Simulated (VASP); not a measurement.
These are r2SCAN meta-GGA, VASP's PBE PAW potentials (set 64) (plane waves; VASP) values and carry that method's errors.

VASP ran on this input.

INCAR:
```
! general
SYSTEM  = VBr2
PREC    = Accurate
ENCUT   = 400   ! plane-wave cut-off (eV)
LREAL   = .FALSE.   ! projection in real space or not
LASPH   = .TRUE.

! electronic loop
EDIFF   = 1E-6   ! SCF stop (eV)
NELM    = 100
ALGO    = Normal
LMAXMIX = 4   ! l cut-off of mixed one-centre charges
LMIXTAU = .TRUE.

! smearing
ISMEAR  = 0   ! Gaussian
SIGMA   = 0.05   ! width (eV)

! functional
METAGGA = R2SCAN

! spin
ISPIN   = 2   ! spin-polarised

! ions
IBRION  = 2   ! conjugate gradients
NSW     = 60   ! most ionic steps
ISIF    = 3   ! ions, shape and volume
EDIFFG  = -0.02

! output
LWAVE   = .FALSE.
LCHARG  = .FALSE.
LORBIT  = 10
```

KPOINTS:
```
K-points
0
gamma
6 6 3
```

File POSCAR:
```
VBr2
1
    3.7536649690    -0.0000000000     0.0000000000
   -1.8768324845     3.2507691327     0.0000000000
    0.0000000000     0.0000000000     6.3047401502
V Br
1 2
Direct
  0.0000000000   0.0000000000   1.0000000000
  0.3333330000   0.6666670000   0.2262683007
  0.6666670000   0.3333330000   0.7737316993
```

POTCAR, in this order: V_sv Br (PBE.64 set). Program: vasp_std. The INCAR's line for the spin-polarised start is left out here.

Output

OSZICAR:
```
       N       E                     dE             d eps       ncg     rms          rms(c)
DAV:   1     0.163137485381E+03    0.16314E+03   -0.11844E+04  1384   0.116E+03
DAV:   2    -0.378135084748E+02   -0.20095E+03   -0.19752E+03  1500   0.333E+02
DAV:   3    -0.494192127398E+02   -0.11606E+02   -0.11405E+02  1356   0.770E+01
DAV:   4    -0.496090572954E+02   -0.18984E+00   -0.18929E+00  1640   0.978E+00
DAV:   5    -0.496120616279E+02   -0.30043E-02   -0.30031E-02  1462   0.986E-01    0.128E+01
DAV:   6    -0.471188708953E+02    0.24932E+01   -0.95693E+00  1418   0.302E+01    0.600E+00
DAV:   7    -0.442097395809E+02    0.29091E+01   -0.13686E+00  1328   0.112E+01    0.338E+00
DAV:   8    -0.443971489735E+02   -0.18741E+00   -0.31672E-01  1286   0.512E+00    0.199E+00
DAV:   9    -0.443788877304E+02    0.18261E-01   -0.44338E-02  1328   0.216E+00    0.638E-01
DAV:  10    -0.444211874365E+02   -0.42300E-01   -0.16042E-02  1450   0.101E+00    0.153E-01
DAV:  11    -0.444562107893E+02   -0.35023E-01   -0.14764E-02  1266   0.114E+00    0.133E-01
DAV:  12    -0.444556968969E+02    0.51389E-03   -0.59757E-04  1340   0.213E-01    0.893E-02
DAV:  13    -0.444569819475E+02   -0.12851E-02   -0.88702E-04  1278   0.288E-01    0.303E-02
DAV:  14    -0.444571296472E+02   -0.14770E-03   -0.93871E-05  1414   0.100E-01    0.163E-02
DAV:  15    -0.444571347918E+02   -0.51446E-05   -0.22691E-05  1314   0.443E-02    0.108E-02
DAV:  16    -0.444571397450E+02   -0.49533E-05   -0.97522E-06  1314   0.256E-02    0.322E-03
DAV:  17    -0.444571423828E+02   -0.26378E-05   -0.82795E-07   870   0.772E-03    0.274E-03
DAV:  18    -0.444571418912E+02    0.49156E-06   -0.89155E-08   724   0.251E-03
   1 F= -.44457142E+02 E0= -.44457142E+02  d E =-.444571E+02  mag=     3.0000
       N       E                     dE             d eps       ncg     rms          rms(c)
DAV:   1    -0.456151652912E+02   -0.11580E+01   -0.31657E+01  1248   0.628E+01    0.836E+00
DAV:   2    -0.445163504334E+02    0.10988E+01   -0.44131E+00  1288   0.238E+01    0.371E+00
DAV:   3    -0.445092782823E+02    0.70722E-02   -0.48122E-01  1268   0.502E+00    0.148E+00
DAV:   4    -0.444912887418E+02    0.17990E-01   -0.74286E-02  1320   0.180E+00    0.780E-01
DAV:   5    -0.444896730417E+02    0.16157E-02   -0.10945E-02  1428   0.886E-01    0.383E-01
DAV:   6    -0.444897628008E+02   -0.89759E-04   -0.23798E-03  1464   0.457E-01    0.199E-01
DAV:   7    -0.444896484508E+02    0.11435E-03   -0.93105E-04  1334   0.267E-01    0.483E-02
DAV:   8    -0.444897638567E+02   -0.11541E-03   -0.14506E-04  1272   0.105E-01    0.186E-02
DAV:   9    -0.444897706430E+02   -0.67863E-05   -0.91027E-06  1354   0.288E-02    0.959E-03
DAV:  10    -0.444897734801E+02   -0.28371E-05   -0.22252E-06  1016   0.129E-02    0.401E-03
DAV:  11    -0.444897739587E+02   -0.47858E-06   -0.60518E-07   744   0.682E-03
   2 F= -.44489774E+02 E0= -.44489774E+02  d E =-.326321E-01  mag=     3.0000
       N       E                     dE             d eps       ncg     rms          rms(c)
DAV:   1    -0.446046304311E+02   -0.11486E+00   -0.29375E+00  1320   0.184E+01    0.264E+00
DAV:   2    -0.444967343954E+02    0.10790E+00   -0.36018E-01  1320   0.651E+00    0.105E+00
DAV:   3    -0.444990219567E+02   -0.22876E-02   -0.51137E-02  1290   0.165E+00    0.360E-01
DAV:   4    -0.444969243941E+02    0.20976E-02   -0.71947E-03  1382   0.608E-01    0.207E-01
DAV:   5    -0.444969572553E+02   -0.32861E-04   -0.12425E-03  1406   0.338E-01    0.115E-01
DAV:   6    -0.444968569494E+02    0.10031E-03   -0.18932E-04  1342   0.133E-01    0.572E-02
DAV:   7    -0.444968536661E+02    0.32833E-05   -0.81230E-05  1332   0.884E-02    0.126E-02
DAV:   8    -0.444968640140E+02   -0.10348E-04   -0.86938E-06  1272   0.290E-02    0.581E-03
DAV:   9    -0.444968613332E+02    0.26808E-05   -0.59403E-07   888   0.754E-03    0.259E-03
DAV:  10    -0.444968609414E+02    0.39177E-06   -0.29373E-07   726   0.496E-03
   3 F= -.44496861E+02 E0= -.44496861E+02  d E =-.397191E-01  mag=     3.0000
       N       E                     dE             d eps       ncg     rms          rms(c)
DAV:   1    -0.444970736725E+02   -0.21234E-03   -0.58978E-03  1312   0.834E-01    0.117E-01
DAV:   2    -0.444968977425E+02    0.17593E-03   -0.73316E-04  1316   0.296E-01    0.464E-02
DAV:   3    -0.444968325644E+02    0.65178E-04   -0.10135E-04  1272   0.732E-02    0.163E-02
DAV:   4    -0.444968498317E+02   -0.17267E-04   -0.14394E-05  1372   0.272E-02    0.930E-03
DAV:   5    -0.444968461968E+02    0.36350E-05   -0.23218E-06  1096   0.149E-02    0.497E-03
DAV:   6    -0.444968490944E+02   -0.28977E-05   -0.35680E-07   700   0.611E-03    0.256E-03
DAV:   7    -0.444968502976E+02   -0.12032E-05   -0.18208E-07   642   0.423E-03    0.613E-04
DAV:   8    -0.444968503535E+02   -0.55985E-07   -0.30020E-08   612   0.182E-03
   4 F= -.44496850E+02 E0= -.44496850E+02  d E =-.397085E-01  mag=     3.0000
       N       E                     dE             d eps       ncg     rms          rms(c)
DAV:   1    -0.444971656398E+02   -0.31534E-03   -0.14074E-02  1224   0.117E+00    0.119E-01
DAV:   2    -0.444969318097E+02    0.23383E-03   -0.10238E-03  1290   0.352E-01    0.534E-02
DAV:   3    -0.444969906388E+02   -0.58829E-04   -0.10549E-04  1254   0.853E-02    0.257E-02
DAV:   4    -0.444969562921E+02    0.34347E-04   -0.26839E-05  1312   0.409E-02    0.128E-02
DAV:   5    -0.444969643502E+02   -0.80581E-05   -0.70633E-06  1372   0.242E-02    0.597E-03
DAV:   6    -0.444969612543E+02    0.30959E-05   -0.72779E-07   742   0.812E-03    0.312E-03
DAV:   7    -0.444969611817E+02    0.72573E-07   -0.22127E-07   638   0.482E-03
   5 F= -.44496961E+02 E0= -.44496961E+02  d E =-.110828E-03  mag=     3.0000
       N       E                     dE             d eps       ncg     rms          rms(c)
DAV:   1    -0.444991225177E+02   -0.21613E-02   -0.12682E-01  1224   0.351E+00    0.357E-01
DAV:   2    -0.444972213046E+02    0.19012E-02   -0.91828E-03  1290   0.105E+00    0.160E-01
DAV:   3    -0.444973879894E+02   -0.16668E-03   -0.96098E-04  1260   0.256E-01    0.769E-02
DAV:   4    -0.444972474402E+02    0.14055E-03   -0.24182E-04  1306   0.122E-01    0.383E-02
DAV:   5    -0.444972732002E+02   -0.25760E-04   -0.63421E-05  1386   0.732E-02    0.178E-02
DAV:   6    -0.444972640940E+02    0.91063E-05   -0.72504E-06  1328   0.246E-02    0.922E-03
DAV:   7    -0.444972644666E+02   -0.37257E-06   -0.16245E-06   988   0.132E-02
   6 F= -.44497264E+02 E0= -.44497264E+02  d E =-.414113E-03  mag=     3.0000
       N       E                     dE             d eps       ncg     rms          rms(c)
DAV:   1    -0.445052927362E+02   -0.80286E-02   -0.50926E-01  1224   0.704E+00    0.714E-01
DAV:   2    -0.444977473067E+02    0.75454E-02   -0.36545E-02  1290   0.210E+00    0.321E-01
DAV:   3    -0.444980733525E+02   -0.32605E-03   -0.39076E-03  1262   0.516E-01    0.154E-01
DAV:   4    -0.444976837008E+02    0.38965E-03   -0.97144E-04  1308   0.246E-01    0.762E-02
DAV:   5    -0.444977371143E+02   -0.53413E-04   -0.25337E-04  1382   0.145E-01    0.353E-02
DAV:   6    -0.444977196321E+02    0.17482E-04   -0.28467E-05  1344   0.488E-02    0.183E-02
DAV:   7    -0.444977218701E+02   -0.22380E-05   -0.66265E-06  1348   0.264E-02    0.510E-03
DAV:   8    -0.444977204079E+02    0.14622E-05   -0.15961E-06   898   0.111E-02    0.205E-03
DAV:   9    -0.444977195212E+02    0.88678E-06   -0.28614E-07   704   0.529E-03
   7 F= -.44497720E+02 E0= -.44497720E+02  d E =-.869168E-03  mag=     3.0000
```

**OUTCAR**
```
------------------------ aborting loop because EDIFF is reached ----------------------------------------
  FORCE on cell =-STRESS in cart. coord.  units (eV):
  Direction    XX          YY          ZZ          XY          YZ          ZX
  --------------------------------------------------------------------------------------
  Total       -0.0153527     -0.0153527     -0.0380167     -0.0000000      0.0000000      0.0000000
  in kB       -0.3073157     -0.3073156     -0.7609825     -0.0000000      0.0000000      0.0000000
  external PRESSURE =      -0.4585379 kB  Pullay stress =       0.0000000 kB
  volume of cell :       80.04
      direct lattice vectors                 reciprocal lattice vectors
     3.817659309  0.000000000  0.000000000     0.261940608  0.151231485  0.000000000
    -1.908829655  3.306189852 -0.000000000    -0.000000000  0.302462969  0.000000000
    -0.000000000 -0.000000000  6.341399828    -0.000000000  0.000000000  0.157693889
 POSITION                                       TOTAL-FORCE (eV/Angst)
 -----------------------------------------------------------------------------------
      0.00000      0.00000      0.00000         0.000000      0.000000      0.000000
     -0.00000      2.20413      1.46340         0.000000     -0.000000      0.011538
      1.90883      1.10206      4.87800        -0.000000      0.000000     -0.011538
 -----------------------------------------------------------------------------------
    total drift:                               -0.000000     -0.000000      0.000000
  FREE ENERGIE OF THE ION-ELECTRON SYSTEM (eV)
  ---------------------------------------------------
  free  energy   TOTEN  =       -44.4977195212 eV

  energy  without entropy=      -44.4977195212  energy(sigma->0) =      -44.49771952

 total charge

# of ion       s       p       d       tot
------------------------------------------
    1        2.143   6.094   3.076  11.313
    2        1.602   3.318   0.022   4.941
    3        1.602   3.318   0.022   4.941
--------------------------------------------------
tot          5.347  12.730   3.119  21.196

 magnetization (x)

# of ion       s       p       d       tot
------------------------------------------
    1        0.031   0.018   2.637   2.686
    2       -0.000  -0.026   0.010  -0.016
    3       -0.000  -0.026   0.010  -0.016
--------------------------------------------------
tot          0.031  -0.035   2.657   2.654

 reached required accuracy - stopping structural energy minimisation
```
(Selected blocks of OUTCAR.)

### CONTCAR
```
VBr2
   1.00000000000000
     3.8176593090202937    0.0000000000000000    0.0000000000000000
    -1.9088296545101469    3.3061898523825439   -0.0000000000000000
    -0.0000000000000000   -0.0000000000000000    6.3413998281474901
  V               Br
     1     2
Direct
     0.0000000000000000    0.0000000000000000    0.0000000000000000
     0.3333330000000032    0.6666669999999968    0.2307696042749347
     0.6666669999999968    0.3333330000000032    0.7692303957250654
```

Energy and stress use the plane-wave basis of the starting cell. The run has a spin-polarised start. Other spin orders were not tried in this run.

The structure comes from a computed database's VBr2 entry (P-3m1); how it stands against other phases isn't given here. This run relaxes it. Symmetry was kept, so distortions that lower it aren't found. The start is the result of an earlier pass.
